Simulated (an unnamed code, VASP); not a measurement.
## MgS in two plane-wave programs

Aim: how closely do two programs agree when they are given the same cell, functional and k mesh? The cell is generated by rule, not measured, and may not be a known phase. The structure shown is the end of the unnamed-code relaxation below.

Program: the unnamed code. Level of theory: plane waves, with VASP 6.6.1 beside it; r2SCAN. Results are calculated unless marked as measured.

The structure was built from a prototype and need not be the compound's stable phase.

### Step 1. Set-up

It takes space group I4/mmm (No. 139, tetragonal). Conventional cell: a = 3.642 Å, b = 3.642 Å, c = 5.233 Å, α = 90.00°, β = 90.00°, γ = 90.00°. S has 6 Mg at 2.58 to 2.62 Å nearest. Nearest to Mg lie 6 S at 2.58 to 2.62 Å. Farther neighbours and most contacts between anions are not listed.

### Step 2. The unnamed code: relaxation, r2SCAN

The unnamed code runs on its default PAW (the set named soft_2) files.

This run makes the geometry at which the two programs are then compared.

Contents of input.yaml:

```yaml
crystal:
  lattice:
    - [3.642, 0.0, 0.0]
    - [0.0, 3.642, 0.0]
    - [0.0, 0.0, 5.2856039441]
  atoms:
    - { symbol: S, position: [0.0, 0.0, 0.0] }
    - { symbol: Mg, position: [0.5, 0.5, 0.0] }
    - { symbol: S, position: [0.5, 0.5, 0.5] }
    - { symbol: Mg, position: [0.0, 0.0, 0.5] }
kpoints:
  mp_grid: { grid: [6, 6, 4] }
scf:
  occupations: { method: fixed }
  max_iter: 120
hamiltonian:
  xc: r2scan
output: {}
relax:
  f_tol: 0.01
  max_steps: 40
  cell: { fix: [a, b, angles] }
```

Command:

```bash
> dft run input.yaml --threads 4 --pin off --max-ram 8192MiB --backend cpu --events-out ev --progress --plain --runs-dir out
```

Numbers of over 12 decimals in the logs are rounded to 6 here.

What it wrote:

```text
Engine: dft, aarch64-unknown-linux-gnu
Pseudopotentials: kind: paw
Pseudopotential: S, paw, valence charge 6, recommended cutoff 500 eV (meta_gga), S.paw
Pseudopotential: Mg, paw, valence charge 10, recommended cutoff 500 eV (meta_gga), Mg.paw
Functional definition: r2SCAN
  parameter k0 = 0.174
  parameter k1 = 0.065
  parameter a1 = 4.9479
  exchange = r2scan_x(k0 = k0, k1 = k1, a1 = a1)
  correlation = r2scan_c
Crystal: 4 atoms, lattice volume = 70.109 Å³
Basis set: ecut = 500 eV, 1803 PW (Γ), exchange–correlation on 108×108×160 points (64 copies of the dense FFT grid, shifted against one another)
Bands: 20, of which v1, the nominal top of the filled ones, is band 16 counted from 1 (15 counted from 0)
Symmetry: 32 space group operations
Space group: I4/mmm (ITA 139), of the structure as read, at distance tolerance 4.1e-5 Å
k-points: 30 of 144
Non-local potential: S, projectors of the file, l = 0: 2, l = 1: 2, l = 2: 2
Non-local potential: Mg, projectors of the file, l = 0: 3, l = 1: 2, l = 2: 1
PAW form: soft (Blöchl's): semilocal exchange-correlation on the pseudo side does not see the compensation charge
PAW frozen core: S, regenerated for the run's functional (the file was generated under x = pbe(κ = 0.804, μ = 0.219515), c = pbe(β = 0.066725))
PAW frozen core: Mg, regenerated for the run's functional (the file was generated under x = pbe(κ = 0.804, μ = 0.219515), c = pbe(β = 0.066725))
PAW one-centre angular grid: S, 302 points (default); XC on 160 Gauss nodes
PAW one-centre angular grid: Mg, 302 points (default); XC on 224 Gauss nodes
Initial density: superposition of atomic densities (neutral atoms: chi_scale 0, normalization atom), corrected by the library's trained network
Initial wavefunctions: pseudopotential atomic-orbital guess
Functional: x = r2scan, c = r2scan; τ floored in thin density (d = 2e-4 eV/Å³)
SCF iter   1: F=—  HF=-5671.045220 eV  |F-HF|=—  |Δ(HF+E_count)|=         —  Δρ=6.87e-3  dr2=1.26e-2  dr2_τ=1.51e-2  ethr=1.77e-3  ⟨swp⟩=4.5  Hψ=2737  notcnv=0  defer=51
preconditioner: auto → none  [insulator: Δε(μ)=3.295 eV  Ē_g=11.040 eV  n_scr=16 (ndim 8)  ℏωp=17.7 eV  f_vac=0.000  ε∞_Penn≈3.6]
SCF iter   2: F=—  HF=-5671.139443 eV  |F-HF|=—  |Δ(HF+E_count)|=   9.42e-2  Δρ=2.99e-3  dr2=4.44e-3  dr2_τ=1.01e-4  ethr=3.95e-5  ⟨swp⟩=2.1  Hψ=1388  notcnv=0  defer=60
SCF iter   3: F=—  HF=-5671.140010 eV  |F-HF|=—  |Δ(HF+E_count)|=   5.67e-4  Δρ=8.88e-4  dr2=5.40e-4  dr2_τ=5.43e-5  ethr=1.39e-5  ⟨swp⟩=2.0  Hψ=893  notcnv=0  defer=60
SCF iter   4: F=—  HF=-5671.139858 eV  |F-HF|=—  |Δ(HF+E_count)|=   1.52e-4  Δρ=1.57e-4  dr2=1.19e-5  dr2_τ=6.74e-7  ethr=1.69e-6  ⟨swp⟩=2.0  Hψ=886  notcnv=0  defer=54
SCF iter   5: F=—  HF=-5671.139862 eV  |F-HF|=—  |Δ(HF+E_count)|=   4.13e-6  Δρ=1.59e-5  dr2=1.74e-7  dr2_τ=7.45e-9  ethr=3.73e-8  ⟨swp⟩=2.1  Hψ=924  notcnv=0
SCF iter   6: F=-5671.139863 eV  HF=-5671.139863 eV  |F-HF|=4.72e-9  |Δ(HF+E_count)|=   6.22e-8  Δρ=2.99e-6  dr2=5.55e-9  dr2_τ=1.81e-10  ethr=3.13e-10  ⟨swp⟩=4.0  Hψ=1920  notcnv=0
SCF 1 converged in 6 iterations: F = -5671.139863 eV  dr2 = 5.55e-9
  greatest PAW one-centre occupation: 1.000 electrons in one spin orbital (limit 2), on the Mg atom at site 3 (counted from 0), in its partial waves of l = 0
relax step   1: F+E_penalty+E_count = -5671.13986255 eV  Δ(F+E_penalty+E_count) = +0.000e0 eV  max|allowed force component| = 4.782e-30 eV/Å  Δτ_max = 0.0000 Å  P = +0.486 GPa  Ω = 70.109 Å³  fix = [a, b, alpha, beta, gamma]  reactions: a +1.412, b +1.412 GPa  (6 SCF iters, dr2 threshold 1.00e-7 eV, accepted)
[...]
relax step   2: F+E_penalty+E_count = -5671.14247286 eV  Δ(F+E_penalty+E_count) = -2.610e-3 eV  max|allowed force component| = 4.647e-30 eV/Å  Δτ_max = 0.0000 Å  P = +0.938 GPa  Ω = 69.687 Å³  energy of the carried Pulay correction = +7.490e-5 eV  fix = [a, b, alpha, beta, gamma]  reactions: a +1.681, b +1.681 GPa  (4 SCF iters, dr2 threshold 4.00e-7 eV, accepted)
[...]
relax step   3: F+E_penalty+E_count = -5671.14298060 eV  Δ(F+E_penalty+E_count) = -5.077e-4 eV  max|allowed force component| = 6.853e-30 eV/Å  Δτ_max = 0.0000 Å  P = +1.254 GPa  Ω = 69.405 Å³  energy of the carried Pulay correction = +1.254e-4 eV  fix = [a, b, alpha, beta, gamma]  reactions: a +1.864, b +1.864 GPa  (4 SCF iters, dr2 threshold 4.00e-7 eV, accepted)
[...]
relax step   4: F+E_penalty+E_count = -5671.14285035 eV  Δ(F+E_penalty+E_count) = +1.303e-4 eV  max|allowed force component| = 8.154e-30 eV/Å  Δτ_max = 0.0000 Å  P = +1.255 GPa  Ω = 69.405 Å³  fix = [a, b, alpha, beta, gamma]  reactions: a +1.865, b +1.865 GPa  stress off target by 3.53e-2 GPa on what of the cell is left free  SCF on the basis re-selected at this cell (its energy is not comparable with the rows above)  (4 SCF iters)
basis re-selected at this cell: Δ(F+E_penalty+E_count) = +1.303e-4 eV, ΔP = +0.001 GPa vs the last step (what re-selecting the basis moved, of the pressure what is left beyond the Pulay correction that the steps carried, after the strain that the cell walked since its last selection, with what the two solves' SCF thresholds leave and, on support functions, any second-order correction that the steps lacked; it is no m [...]
SCF converged after 4 iterations
Free energy (F): -5671.142850 eV
Harris-Foulkes:  -5671.142850 eV  (|F-HF|=1.00e-11)
Internal energy: -5671.142850 eV  (E = F + TS)
E sigma→0 (E₀):  -5671.142850 eV
Fermi energy:    6.375015 eV
--- Per-component energies (eV) ---
  E_band       = -693.432568
  E_kinetic    = 370.611060
  E_local      = -3319.949518  (includes V_loc(G=0)·N_el)
  E_nonlocal   = 247.210046
  E_hartree    = 1183.087171
  E_xc         = -241.811286
  E_vxc        = -272.986871  (∫ρ·V_xc dr)
  E_paw        = -1812.394212  (= ΣΔE_a)
  E_vpaw       = -98.457556  (= ΣTr[D̂ρ^β])
  E_aug_tail   = -0.000002  (compensation charges beyond the density's cutoff)
  E_vtau       = 13.965935  (kinetic-family band-sum trace: ∫τ·v_τ [+ j·A + Jᵃ·Aᵃ] dr)
  E_ewald      = -2097.624161
  E_core_change = -0.271950  (= ΣΔE_core)
  E_smearing   = -0.000000  (= −TS)
  E_closure    = -0.000000  (closes the sum)
  Σ components = -5671.142850   (vs F -5671.142850, Δ=0.00e0)
--- Forces (eV/Å), atoms counted from 1 ---
  atom   1  S      0.00000000     0.00000000     0.00000000
  atom   2  Mg     0.00000000     0.00000000     0.00000000
  atom   3  S      0.00000000    -0.00000000     0.00000000
  atom   4  Mg     0.00000000     0.00000000     0.00000000
  max |Σ_I F_I| component: 3.14e-29 eV/Å
--- Stress (GPa, compression-positive) ---
        1.864646       0.000000       0.000000
        0.000000       1.864646       0.000000
        0.000000       0.000000       0.035258
  P = ⅓ Tr σ = 1.2548 GPa (12.548 kbar)
--- Relaxed structure (3 steps of the walk, 3 accepted, 1 SCFs on fresh bases) ---
  F+E_penalty+E_count = -5671.14285035 eV   max|allowed force component| = 8.154e-30 eV/Å   (the final SCF, on the basis selected at the relaxed cell)
  cell:  # Å, volume = 69.4050 Å³
    - [3.642, 0, 0.0]
    - [0, 3.642, 0.0]
    - [0.0, 0.0, 5.232519]
  atoms:
    - { symbol: S, position: [0, 0, 0] }
    - { symbol: Mg, position: [0.5, 0.5, 0] }
    - { symbol: S, position: [0.5, 0.5, 0.500000] }
    - { symbol: Mg, position: [0, 0, 0.500000] }
```

Elapsed: 4.2 s, on 4 threads of Arm Neoverse V2, shared host; peak memory 0.48 GiB.

### Step 3. VASP: single point, r2SCAN

The same cell, functional and mesh now go to VASP, with its own data sets.

Lines of VASP's logs that name or quote its potential files are left out.

Contents of INCAR:

```
SYSTEM = MgS
PREC = Accurate
ENCUT = 660
EDIFF = 1E-06
NELM = 120
ISMEAR = 0
SIGMA = 0.01
LREAL = .FALSE.
ALGO = Normal
METAGGA = R2SCAN
LASPH = .TRUE.
NBANDS = 14
LORBIT = 11
LWAVE = .FALSE.
LCHARG = .FALSE.
ISIF = 2
GGA_COMPAT = .FALSE.
EFERMI = MIDGAP
LMIXTAU = .TRUE.
KPAR = 2
```

Contents of POSCAR:

```
MgS
1.0
    3.6420000000      0.0000000000      0.0000000000
    0.0000000000      3.6420000000      0.0000000000
    0.0000000000      0.0000000000      5.2325192978
S Mg
2 2
Direct
    0.0000000000      0.0000000000      0.0000000000
    0.5000000000      0.5000000000      0.5000000000
    0.5000000000      0.5000000000      0.0000000000
    0.0000000000      0.0000000000      0.5000000000
```

Contents of KPOINTS:

```
Automatic mesh
0
Gamma
6 6 4
0 0 0
```

The projector-augmented-wave data sets are S and Mg (PBE family, release 64).

Command:

```bash
> mpirun -np 2 vasp_std
```

What it wrote:

```text
[banner, memory and clock lines left out]
running    2 mpi-ranks, on    1 nodes
 distrk:  each k-point on    1 cores,    2 groups
 distr:  one band on    1 cores,    1 groups

 POSCAR found type information on POSCAR S Mg
 POSCAR found :  2 types and       4 ions
|                                                                             |
|               ----> ADVICE to this user running VASP <----                  |
|                                                                             |
|     You enforced a specific xc type in the INCAR file but a different       |
|     [... a line on the potential file left out ...]
|     I HOPE YOU KNOW WHAT YOU ARE DOING!                                     |
|                                                                             |

 LDA part: xc-table for (None), standard interpolation
 POSCAR, INCAR and KPOINTS ok, starting setup
 FFT: planning ... GRIDC
 FFT: planning ... GRID_SOFT
 FFT: planning ... GRID
 WAVECAR not read
 entering main loop
       N       E                     dE             d eps       ncg     rms          rms(c)
DAV:   1     0.454185413469E+02    0.45419E+02   -0.73004E+03   840   0.117E+03
DAV:   2    -0.292639241442E+02   -0.74682E+02   -0.67667E+02  1148   0.164E+02
DAV:   3    -0.341323425441E+02   -0.48684E+01   -0.48422E+01  1128   0.434E+01
DAV:   4    -0.341836142264E+02   -0.51272E-01   -0.51260E-01   972   0.547E+00
DAV:   5    -0.341844160675E+02   -0.80184E-03   -0.80179E-03  1128   0.688E-01    0.666E+00
DAV:   6    -0.314783786222E+02    0.27060E+01   -0.21766E+00   936   0.908E+00    0.672E+00
DAV:   7    -0.306041710380E+02    0.87421E+00   -0.24825E-01   966   0.435E+00    0.388E+00
DAV:   8    -0.315083444505E+02   -0.90417E+00   -0.12628E+00   870   0.791E+00    0.119E+00
DAV:   9    -0.306049493026E+02    0.90340E+00   -0.29825E-01   870   0.480E+00    0.919E-01
DAV:  10    -0.310135229322E+02   -0.40857E+00   -0.19866E-01   870   0.415E+00    0.144E-01
DAV:  11    -0.310079779384E+02    0.55450E-02   -0.22719E-02   960   0.151E+00    0.664E-01
DAV:  12    -0.310051045552E+02    0.28734E-02   -0.64712E-04  1038   0.226E-01    0.601E-01
DAV:  13    -0.310137392144E+02   -0.86347E-02   -0.22438E-02   858   0.170E+00    0.975E-02
DAV:  14    -0.310165594657E+02   -0.28203E-02   -0.11922E-03   972   0.428E-01    0.158E-01
DAV:  15    -0.310164436155E+02    0.11585E-03   -0.49600E-04   864   0.312E-01    0.170E-01
DAV:  16    -0.310164206752E+02    0.22940E-04   -0.19593E-04   900   0.162E-01    0.349E-02
DAV:  17    -0.310164879586E+02   -0.67283E-04   -0.10302E-04   906   0.146E-01    0.607E-02
DAV:  18    -0.310164950033E+02   -0.70447E-05   -0.25319E-05   930   0.703E-02    0.395E-02
DAV:  19    -0.310165012921E+02   -0.62888E-05   -0.54186E-06   936   0.333E-02    0.120E-02
DAV:  20    -0.310165029225E+02   -0.16304E-05   -0.11060E-06   714   0.148E-02    0.297E-03
DAV:  21    -0.310165028770E+02    0.45472E-07   -0.98250E-08   528   0.427E-03
   1 F= -.31016503E+02 E0= -.31016503E+02  d E =0.000000E+00
```

Hardware: 2 MPI ranks of Intel Xeon Platinum 8559C (Emerald Rapids), shared host.

OUTCAR, selected parts (step 3):

```text
ion  position               nearest neighbor table
   1  0.000  0.000  0.000-   3 2.58   3 2.58   3 2.58   3 2.58   4 2.62   4 2.62
   2  0.500  0.500  0.500-   4 2.58   4 2.58   4 2.58   4 2.58   3 2.62   3 2.62
   3  0.500  0.500  0.000-   1 2.58   1 2.58   1 2.58   1 2.58   2 2.62   2 2.62
   4  0.000  0.000  0.500-   2 2.58   2 2.58   2 2.58   2 2.58   1 2.62   1 2.62

  LATTYP: Found a simple tetragonal cell.
 ALAT       =     3.6420000000
 C/A-ratio  =     1.4367158973

 Subroutine GETGRP returns: Found 16 space group operations
 (whereof 16 operations were pure point group operations)

The static configuration has the point symmetry D_4h.

 Found     30 irreducible k-points:

   k-points           NKPTS =     30   k-points in BZ     NKDIM =     30   number of bands    NBANDS=     14

   dimension x,y,z NGX =    32 NGY =   32 NGZ =   48
   dimension x,y,z NGXF=    64 NGYF=   64 NGZF=   96

   ENCUT  =  660.0 eV  48.51 Ry    6.96 a.u.   7.63  7.63 10.96*2*pi/ulx,y,z

   NELECT =      16.0000    total number of electrons

 k-points in reciprocal lattice and weights: Automatic mesh
   0.00000000  0.00000000  0.00000000       0.007
   0.16666667  0.00000000  0.00000000       0.028
   0.33333333  0.00000000  0.00000000       0.028
   0.50000000  0.00000000  0.00000000       0.014
   0.16666667  0.16666667  0.00000000       0.028
   0.33333333  0.16666667  0.00000000       0.056
   0.50000000  0.16666667  0.00000000       0.028
   0.33333333  0.33333333  0.00000000       0.028
   0.50000000  0.33333333  0.00000000       0.028
[...]
0.50000000  0.33333333  0.50000000       0.028
   0.50000000  0.50000000  0.50000000       0.007

 average (electrostatic) potential at core
       1 -88.9226       2 -88.9226       3 -40.1142       4 -40.1142

 E-fermi :   5.3661

 k-point     1 :       0.0000    0.0000    0.0000
  band No.  band energies     occupation
    ...
      4       1.9121      2.00000
      5       1.9121      2.00000
      6       3.6029      2.00000
      7       3.6029      2.00000
      8       3.6696      2.00000
      9       7.1544      0.00000
     10       8.3650      0.00000
     11       8.5420      0.00000
     12      12.0327      0.00000
     13      12.2037      0.00000
    ...

 k-point     2 :       0.1667    0.0000    0.0000
  band No.  band energies     occupation
    ...
      4       1.0002      2.00000
      5       2.0623      2.00000
      6       2.5117      2.00000
      7       3.3342      2.00000
      8       3.5634      2.00000
      9       7.8011      0.00000
     10       9.2806      0.00000
     11       9.7609      0.00000
     12      11.6710      0.00000
     13      12.5125      0.00000
    ...

 k-point     3 :       0.3333    0.0000    0.0000
  band No.  band energies     occupation
    ...
      4       0.1887      2.00000
      5       0.8341      2.00000
      6       2.4090      2.00000
      7       2.4665      2.00000
      8       3.3797      2.00000
      9       8.7772      0.00000
     10      10.4934      0.00000
     11      11.4456      0.00000
     12      11.9466      0.00000
     13      12.1915      0.00000
    ...

  Total        0.6022282      0.6022282     -0.1791041      0.0000000      0.0000000     -0.0000000
  in kB       13.9021172     13.9021172     -4.1345227      0.0000000      0.0000000     -0.0000000
  external PRESSURE =       7.8899039 kB  Pullay stress =       0.0000000 kB

  energy-cutoff  :      660.00
  volume of cell :       69.40
      direct lattice vectors                 reciprocal lattice vectors
     3.642000000  0.000000000  0.000000000     0.274574410  0.000000000  0.000000000
     0.000000000  3.642000000  0.000000000     0.000000000  0.274574410  0.000000000
     0.000000000  0.000000000  5.232519298     0.000000000  0.000000000  0.191112530

 POSITION                                       TOTAL-FORCE (eV/Angst)
 -----------------------------------------------------------------------------------
      0.00000      0.00000      0.00000         0.000000      0.000000     -0.000000
      1.82100      1.82100      2.61626        -0.000000     -0.000000      0.000000
      1.82100      1.82100      0.00000        -0.000000     -0.000000      0.000000
      0.00000      0.00000      2.61626         0.000000      0.000000     -0.000000
 -----------------------------------------------------------------------------------
    total drift:                                0.000000      0.000000     -0.000000

  FREE ENERGIE OF THE ION-ELECTRON SYSTEM (eV)
  ---------------------------------------------------
  free  energy   TOTEN  =       -31.0165028770 eV

  energy  without entropy=      -31.0165028770  energy(sigma->0) =      -31.01650288

 total charge
# of ion       s       p       d       tot
------------------------------------------
    1        1.301   2.549   0.000   3.850
    2        1.301   2.549   0.000   3.850
    3        0.126   0.126   0.039   0.291
    4        0.126   0.126   0.039   0.291
--------------------------------------------------
tot          2.854   5.351   0.077   8.282

[... 3 further parts left out ...]
```

The run ends at a pressure of 0.79 GPa.

### Step 4. Side by side

Known differences besides the potentials themselves: VASP keeps PBE cores, the unnamed code makes them for the functional; fixed occupations in the unnamed code, narrow Gaussian smearing in VASP; the data sets hold 32 valence electrons in the unnamed code (on its default PAW (the set named soft_2) files) and 16 in VASP; the cutoff is 500 eV in the unnamed code and 660 eV in VASP; the unnamed code's pressure holds a Pulay correction, VASP's none. Total energies have different zeros and are not compared.

Compared:

```
              quantity  unnamed  VASP  difference
        pressure (GPa)    1.25   0.79       +0.47
gap on the k mesh (eV)   3.421  3.393      +0.028
```

A gap on the mesh is an upper bound, since the band edges may lie between its points.

### Step 5. What came out

| Item | Value |
| --- | --- |
| difference in gap on the k mesh (single point, r2SCAN) | 0.028 eV |

What this shows: The difference in gap on the k mesh is 0.028 eV (single point, r2SCAN), within the 0.08 eV picked in this series as the mark of a large difference. The data sets hold unlike numbers of valence electrons (32 in the unnamed code and 16 in VASP), so part of the differences may come from the potentials. How closely two codes agree says nothing of how well the functional describes the real material.

[Lines on the potential files, build, host, timing and source positions are cut from VASP's logs without a mark.]

[Logs are printed without paths, hosts, clocks, repeated set-up lines and the standing remarks that a program may print on its own settings, such as how far it seeks lower states.]

[Hosts, paths, dates, database ids (printed as entryN), source tags and the programs' standing remarks are cut or masked in the printed files.]

[VASP runs that did not converge can be left out without a line of their own.]
